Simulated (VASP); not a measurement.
Computed with PBE GGA, VASP's PBE PAW potentials (set 64) (plane waves; VASP).

Input for VASP

POSCAR:
```
Y
1
    3.6212220000     0.0000000000     0.0000000000
   -1.8106110000     3.1360700000     0.0000000000
    0.0000000000     0.0000000000    11.6513050000
Y
4
Direct
  0.0024690000  -0.0142160000   0.0069120000
  0.0165070000   0.0102340000   0.5011750000
  0.3292570000   0.6505600000   0.2363430000
  0.6517670000   0.3534210000   0.7555700000
```

KPOINTS:
```
Automatic mesh
0
Gamma
4 4 1
0 0 0
```

INCAR:
```
! general
SYSTEM  = Y
PREC    = Accurate
ENCUT   = 300   ! plane-wave cut-off (eV)
LREAL   = .False.   ! projection in real space or not
LASPH   = .True.   ! aspherical one-centre terms

! electronic loop
EDIFF   = 1E-6   ! SCF stop (eV)
NELM    = 100   ! most electronic steps
ALGO    = Normal   ! blocked Davidson
LMAXMIX = 4   ! l cut-off of mixed one-centre charges

! smearing
ISMEAR  = -1   ! Fermi-Dirac
SIGMA   = 0.1   ! width (eV)

! functional
GGA     = PE

! ions
ISIF    = 2   ! forces and stress, cell fixed

! output
LWAVE   = .False.
LCHARG  = .False.
```

POTCAR, in this order: Y_sv (PBE.64 set). Program: vasp_std.

What VASP printed:

OUTCAR:
```
 ion  position               nearest neighbor table
   1  0.002  0.986  0.007-   3 3.38   3 3.39   3 3.41   4 3.54   4 3.57   4 3.69
   2  0.017  0.010  0.501-   4 3.57   4 3.61   3 3.68   4 3.70   3 3.74   3 3.76
   3  0.329  0.651  0.236-   1 3.38   1 3.39   1 3.41   2 3.68   2 3.74   2 3.76
   4  0.652  0.353  0.756-   1 3.54   1 3.57   2 3.57   2 3.61   1 3.69   2 3.70
  LATTYP: Found a hexagonal cell.
 ALAT       =     3.6212220000
 C/A-ratio  =     3.2175064108
 Subroutine PRICEL returns:
 Original cell was already a primitive cell.
 Subroutine GETGRP returns: Found  1 space group operations
The static configuration has the point symmetry C_1 .
The dynamic configuration has the point symmetry C_1 .
 Subroutine INISYM returns: Found  1 space group operations
 Subroutine IBZKPT returns following result:
 Found     10 irreducible k-points:

 Following reciprocal coordinates:
            Coordinates               Weight
  0.000000  0.000000  0.000000      1.000000
  0.250000  0.000000  0.000000      2.000000
  0.000000  0.250000  0.000000      2.000000
 -0.250000  0.250000  0.000000      2.000000
  0.500000  0.000000  0.000000      1.000000
  0.000000  0.500000  0.000000      1.000000
  0.500000  0.500000  0.000000      1.000000
  0.250000  0.250000  0.000000      2.000000
 -0.250000  0.500000  0.000000      2.000000
  0.500000  0.250000  0.000000      2.000000
   k-points           NKPTS =     10   k-points in BZ     NKDIM =     10   number of bands    NBANDS=     26
   number of dos      NEDOS =    301   number of ions     NIONS =      4
   total plane-waves  NPLWV =  28000
   dimension x,y,z NGX =    20 NGY =   20 NGZ =   70
   dimension x,y,z NGXF=    40 NGYF=   40 NGZF=  140
   ions per type =               4
   PREC   = accura    normal or accurate (medium, high low for compatibility)
   ISTART =      0    job   : 0-new  1-cont  2-samecut
   ICHARG =      2    charge: 1-file 2-atom 10-const
   ISPIN  =      1    spin polarized calculation?
   LNONCOLLINEAR =      F non collinear calculations
...
```

File OSZICAR:
```
       N       E                     dE             d eps       ncg     rms          rms(c)
DAV:   1     0.174432494956E+03    0.17443E+03   -0.17242E+04   536   0.110E+03
DAV:   2    -0.603942801530E+01   -0.18047E+03   -0.17801E+03   610   0.285E+02
DAV:   3    -0.254633925302E+02   -0.19424E+02   -0.18954E+02   878   0.509E+01
DAV:   4    -0.265760761923E+02   -0.11127E+01   -0.11026E+01   744   0.139E+01
DAV:   5    -0.266124820675E+02   -0.36406E-01   -0.35182E-01   766   0.225E+00    0.479E+01
DAV:   6    -0.262271496420E+02    0.38533E+00   -0.85699E+00   704   0.977E+00    0.299E+01
DAV:   7    -0.286359331527E+02   -0.24088E+01   -0.42631E+01   694   0.127E+01    0.311E+01
DAV:   8    -0.256863407074E+02    0.29496E+01   -0.16104E+01   788   0.880E+00    0.572E+00
DAV:   9    -0.256698093210E+02    0.16531E-01   -0.13025E+00   712   0.326E+00    0.286E+00
DAV:  10    -0.256689863114E+02    0.82301E-03   -0.11462E-01   728   0.134E+00    0.173E+00
DAV:  11    -0.256726734781E+02   -0.36872E-02   -0.11638E-01   736   0.142E+00    0.179E+00
DAV:  12    -0.256639211925E+02    0.87523E-02   -0.59254E-02   728   0.109E+00    0.380E-01
DAV:  13    -0.256639931286E+02   -0.71936E-04   -0.43152E-03   720   0.325E-01    0.155E-01
DAV:  14    -0.256639871231E+02    0.60055E-05   -0.30667E-04   768   0.674E-02    0.143E-01
DAV:  15    -0.256639797575E+02    0.73657E-05   -0.13424E-04   678   0.641E-02    0.498E-02
DAV:  16    -0.256639799719E+02   -0.21442E-06   -0.49668E-05   776   0.237E-02    0.243E-02
DAV:  17    -0.256639809212E+02   -0.94930E-06   -0.21460E-05   496   0.937E-03    0.110E-02
DAV:  18    -0.256639813696E+02   -0.44842E-06   -0.11269E-05   394   0.998E-03    0.320E-03
DAV:  19    -0.256639820240E+02   -0.65444E-06   -0.51205E-06   326   0.336E-03
   1 F= -.25663982E+02 E0= -.25568245E+02  d E =-.191474E+00
```

OUTCAR:
```
------------------------ aborting loop because EDIFF is reached ----------------------------------------
  FORCE on cell =-STRESS in cart. coord.  units (eV):
  Direction    XX          YY          ZZ          XY          YZ          ZX
  --------------------------------------------------------------------------------------
  Total       -0.2956343      0.0627726      0.4023889      0.1841608      0.0264112      0.0506289
  in kB       -3.5797276      0.7600904      4.8723794      2.2299358      0.3198039      0.6130466
  external PRESSURE =       0.6842474 kB  Pullay stress =       0.0000000 kB
  volume of cell :      132.32
      direct lattice vectors                 reciprocal lattice vectors
     3.621222000  0.000000000  0.000000000     0.276149874  0.159435217  0.000000000
    -1.810611000  3.136070000  0.000000000     0.000000000  0.318870433  0.000000000
     0.000000000  0.000000000 11.651305000     0.000000000  0.000000000  0.085827296
 POSITION                                       TOTAL-FORCE (eV/Angst)
 -----------------------------------------------------------------------------------
     -1.77593      3.09149      0.08053        -0.071143      0.033074     -0.455621
      0.04125      0.03209      5.83934        -0.082877     -0.008972     -0.066159
      0.01440      2.04020      2.75370         0.016896      0.049392      0.698440
      1.72029      1.10835      8.80338         0.137123     -0.073495     -0.176660
 -----------------------------------------------------------------------------------
    total drift:                               -0.000186     -0.000268     -0.000082
  FREE ENERGIE OF THE ION-ELECTRON SYSTEM (eV)
  ---------------------------------------------------
  free  energy   TOTEN  =       -25.6639820240 eV

  energy  without entropy=      -25.4725081122  energy(sigma->0) =      -25.56824507
```
(Selected blocks of OUTCAR.)

### OUTCAR
```
 val. band max:        2.7950504186   @ k =   0.0000   0.2500   0.0000

 cond. band min:       3.1114856034   @ k =   0.0000   0.2500   0.0000


 Fermi energy:         3.0782937494

 k-point     1 :       0.0000    0.0000    0.0000
  band No.  band energies     occupation
      1     -39.8963      2.00000
      2     -39.7548      2.00000
      3     -39.6414      2.00000
      4     -39.5541      2.00000
      5     -20.0291      2.00000
      6     -19.7980      2.00000
      7     -19.7153      2.00000
      8     -19.6671      2.00000
      9     -19.6623      2.00000
     10     -19.5389      2.00000
     11     -19.5349      2.00000
     12     -19.4363      2.00000
     13     -19.4328      2.00000
     14     -19.3669      2.00000
     15     -19.3407      2.00000
     16     -19.3349      2.00000
     17      -1.6996      2.00000
     18      -0.3565      2.00000
     19      -0.2914      2.00000
     20       1.0756      2.00000
     21       3.4566      0.04447
     22       3.6655      0.00562
     23       4.0576      0.00011
     24       4.5644      0.00000
     25       4.5787      0.00000
     26       4.6195      0.00000

 k-point     2 :       0.2500    0.0000    0.0000
  band No.  band energies     occupation
      1     -39.8770      2.00000
      2     -39.7360      2.00000
      3     -39.6174      2.00000
      4     -39.5410      2.00000
      5     -19.9510      2.00000
      6     -19.8831      2.00000
      7     -19.8232      2.00000
      8     -19.7264      2.00000
      9     -19.7127      2.00000
     10     -19.6962      2.00000
     11     -19.6138      2.00000
     12     -19.5818      2.00000
     13     -19.4921      2.00000
     14     -19.4859      2.00000
     15     -19.3790      2.00000
     16     -19.3708      2.00000
     17      -0.4747      2.00000
     18       0.6380      2.00000
     19       0.6592      2.00000
     20       2.0818      1.99991
     21       2.7745      1.90856
     22       3.1183      0.80267
...
```

The valence and conduction band edges printed above are no band gap: this is a metal, with partly filled bands around the Fermi energy, and the edges only reflect the few k-points and the smearing.

At a finite cut-off the stress can carry a Pulay error, which pulls relaxed volumes low.

The structure was generated: Y was put into an ordered model structure, which need not be its known phase. The cell was not relaxed at this level, atoms are displaced from their ideal sites. The k-mesh is coarse (spacing up to 0.54 per Å, 2π included), so the numbers may not be converged in it. The run is one of a series of settings (KPOINTS 4×4×1 Γ-centred mesh against the base run), some of them coarse on purpose.
